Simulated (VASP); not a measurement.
VASP input:

**KPOINTS**
```
Automatic mesh
0
Gamma
5 5 5
0 0 0
```

### INCAR
```
SYSTEM = CeO2
PREC = Accurate
ENCUT = 520
EDIFF = 1E-6
NELM = 100
ALGO = Normal
LREAL = .FALSE.
LASPH = .TRUE.
ISMEAR = 0
SIGMA = 0.05
GGA = PE
LMAXMIX = 6
LWAVE = .FALSE.
LCHARG = .FALSE.
ISIF = 2
IBRION = 2
NSW = 40
EDIFFG = 0.01
```

### POSCAR
```
CeO2
1
    0.0000000000     2.7050000000     2.7050000000
    2.7050000000     0.0000000000     2.7050000000
    2.7050000000     2.7050000000     0.0000000000
Ce O
1 2
Direct
 -0.0129390018   0.0129390018   0.0314232902
  0.2500000000   0.2500000000   0.2500000000
  0.7500000000   0.7500000000   0.7500000000
```

POTCAR, in this order: Ce O (PBE.64 set). Program: vasp_std.

Output of the run:

File standard output:
```
...
 Reading from existing POTCAR
 LDA part: xc-table for (Slater+PW92), standard interpolation
 POSCAR, INCAR and KPOINTS ok, starting setup
 WAVECAR not read
 entering main loop
       N       E                     dE             d eps       ncg     rms          rms(c)
DAV:   1     0.230367200181E+03    0.23037E+03   -0.11695E+04  1248   0.200E+03
DAV:   2     0.231743686453E+01   -0.22805E+03   -0.21827E+03  1928   0.313E+02
DAV:   3    -0.301389563767E+02   -0.32456E+02   -0.28281E+02  1544   0.148E+02
DAV:   4    -0.316480646355E+02   -0.15091E+01   -0.15089E+01  2104   0.320E+01
DAV:   5    -0.317145529278E+02   -0.66488E-01   -0.66485E-01  1968   0.608E+00    0.324E+01
DAV:   6    -0.291687601550E+02    0.25458E+01   -0.90186E+01  1872   0.604E+01    0.242E+01
DAV:   7    -0.281050978777E+02    0.10637E+01   -0.17090E+02  1880   0.131E+02    0.225E+01
DAV:   8    -0.273375428918E+02    0.76755E+00   -0.33883E+00  1472   0.208E+01    0.143E+01
DAV:   9    -0.261816943517E+02    0.11558E+01   -0.67920E+00  1888   0.221E+01    0.159E+00
DAV:  10    -0.261682448251E+02    0.13450E-01   -0.25159E-01  2200   0.414E+00    0.114E+00
DAV:  11    -0.261584599077E+02    0.97849E-02   -0.30355E-02  1880   0.167E+00    0.114E+00
DAV:  12    -0.261451579564E+02    0.13302E-01   -0.99815E-02  1352   0.209E+00    0.902E-01
DAV:  13    -0.261463729594E+02   -0.12150E-02   -0.92060E-02  2224   0.318E+00    0.923E-01
DAV:  14    -0.261441423008E+02    0.22307E-02   -0.95980E-03  1536   0.101E+00    0.461E-01
DAV:  15    -0.261438728398E+02    0.26946E-03   -0.14899E-03  2024   0.342E-01    0.214E-01
DAV:  16    -0.261438092903E+02    0.63550E-04   -0.21048E-04  1776   0.131E-01    0.132E-01
DAV:  17    -0.261437682360E+02    0.41054E-04   -0.20001E-04  2160   0.130E-01    0.411E-02
DAV:  18    -0.261437626683E+02    0.55677E-05   -0.26544E-05  1920   0.495E-02    0.110E-02
DAV:  19    -0.261437616612E+02    0.10071E-05   -0.15533E-06  1120   0.138E-02    0.177E-03
DAV:  20    -0.261437616220E+02    0.39217E-07   -0.38370E-07   952   0.651E-03
   1 F= -.26143762E+02 E0= -.26143762E+02  d E =-.261438E+02
 curvature:   0.00 expect dE= 0.000E+00 dE for cont linesearch  0.000E+00
 trial: gam= 0.00000 g(F)=  0.723E-01 g(S)=  0.000E+00 ort = 0.000E+00 (trialstep = 0.100E+01)
 search vector abs. value=  0.723E-01
 bond charge predicted
       N       E                     dE             d eps       ncg     rms          rms(c)
DAV:   1    -0.261236719837E+02    0.20090E-01   -0.16114E+01  1328   0.344E+01    0.977E-01
DAV:   2    -0.261931244980E+02   -0.69453E-01   -0.73370E-01  2104   0.818E+00    0.114E+00
DAV:   3    -0.261968987100E+02   -0.37742E-02   -0.55974E-02  2152   0.153E+00    0.789E-01
DAV:   4    -0.261965236684E+02    0.37504E-03   -0.11024E-02  1968   0.934E-01    0.783E-01
DAV:   5    -0.261952472871E+02    0.12764E-02   -0.74979E-03  1936   0.816E-01    0.222E-01
DAV:   6    -0.261952857414E+02   -0.38454E-04   -0.96127E-04  1648   0.281E-01    0.706E-02
DAV:   7    -0.261952802365E+02    0.55049E-05   -0.16349E-04  1720   0.121E-01    0.289E-02
DAV:   8    -0.261952810021E+02   -0.76559E-06   -0.53926E-05  2328   0.498E-02    0.140E-02
DAV:   9    -0.261952813950E+02   -0.39287E-06   -0.62614E-06  1536   0.199E-02
   2 F= -.26195281E+02 E0= -.26195281E+02  d E =-.515198E-01
 trial-energy change:   -0.051520  1 .order   -0.051783   -0.072257   -0.031308
 step:   1.8223(harm=  1.7646)  dis= 0.04041  next Energy=   -26.208008 (dE=-0.642E-01)
 bond charge predicted
       N       E                     dE             d eps       ncg     rms          rms(c)
DAV:   1    -0.261553831018E+02    0.39898E-01   -0.10849E+01  1248   0.280E+01    0.812E-01
DAV:   2    -0.262059280600E+02   -0.50545E-01   -0.53141E-01  2176   0.696E+00    0.608E-01
DAV:   3    -0.262084406141E+02   -0.25126E-02   -0.37883E-02  1968   0.116E+00    0.428E-01
DAV:   4    -0.262080722318E+02    0.36838E-03   -0.59999E-03  2048   0.661E-01    0.377E-01
DAV:   5    -0.262076288162E+02    0.44342E-03   -0.36640E-03  1936   0.562E-01    0.125E-01
DAV:   6    -0.262075871434E+02    0.41673E-04   -0.69586E-04  1840   0.246E-01    0.350E-02
DAV:   7    -0.262075888947E+02   -0.17514E-05   -0.58758E-05  1496   0.719E-02    0.113E-02
DAV:   8    -0.262075896590E+02   -0.76421E-06   -0.14352E-05  2368   0.256E-02    0.591E-03
DAV:   9    -0.262075897510E+02   -0.92087E-07   -0.20277E-06  1352   0.133E-02
   3 F= -.26207590E+02 E0= -.26207590E+02  d E =-.638281E-01
 curvature:  -0.88 expect dE=-0.312E-03 dE for cont linesearch -0.140E-04
 trial: gam= 0.01976 g(F)=  0.355E-03 g(S)=  0.000E+00 ort =-0.107E-02 (trialstep = 0.116E+01)
 search vector abs. value=  0.341E-03
 reached required accuracy - stopping structural energy minimisation
```

OUTCAR:
```
------------------------ aborting loop because EDIFF is reached ----------------------------------------
  FORCE on cell =-STRESS in cart. coord.  units (eV):
  Direction    XX          YY          ZZ          XY          YZ          ZX
  --------------------------------------------------------------------------------------
  Total        1.3660940      1.3663473      1.3677751     -0.0214725      0.0000000      0.0000000
  in kB       55.2916252     55.3018789     55.3596661     -0.8690828      0.0000000      0.0000000
  external PRESSURE =      55.3177234 kB  Pullay stress =       0.0000000 kB
  volume of cell :       39.59
      direct lattice vectors                 reciprocal lattice vectors
     0.000000000  2.705000000  2.705000000    -0.184842884  0.184842884  0.184842884
     2.705000000  0.000000000  2.705000000     0.184842884 -0.184842884  0.184842884
     2.705000000  2.705000000  0.000000000     0.184842884  0.184842884 -0.184842884
 POSITION                                       TOTAL-FORCE (eV/Angst)
 -----------------------------------------------------------------------------------
      0.03918      2.72113      2.70500         0.008435      0.005674      0.000000
      1.39291      1.36944      1.35785        -0.004217     -0.002837     -0.060049
      4.09791      4.07444      4.05215        -0.004217     -0.002837      0.060049
 -----------------------------------------------------------------------------------
    total drift:                               -0.000471     -0.000534      0.000001
  FREE ENERGIE OF THE ION-ELECTRON SYSTEM (eV)
  ---------------------------------------------------
  free  energy   TOTEN  =       -26.2075897510 eV

  energy  without entropy=      -26.2075897510  energy(sigma->0) =      -26.20758975

 reached required accuracy - stopping structural energy minimisation
```
(Selected blocks of OUTCAR.)

The run ends quietly. Is anything wrong with it?

The cause: EDIFFG is positive, so the stop tests the energy change and not the forces. The run ends without an error. Against the sound run, the energy per atom (σ→0) stays essentially unchanged; the pressure rises by 0.02 GPa; the largest force rises by 0.059 eV/Å; the band gap stays essentially unchanged. To mend it, set EDIFFG = -0.01.

The mended run (PBE GGA, plane waves, VASP's PBE PAW potentials (set 64)) converges, and its OSZICAR ends with
```
   6 F= -.26207919E+02 E0= -.26207919E+02  d E =-.314405E-03
```

The compound is CeO2 in the fluorite structure. In the starting cell atoms are displaced from their ideal sites. The run is not spin-polarised, so no magnetic state was tried.
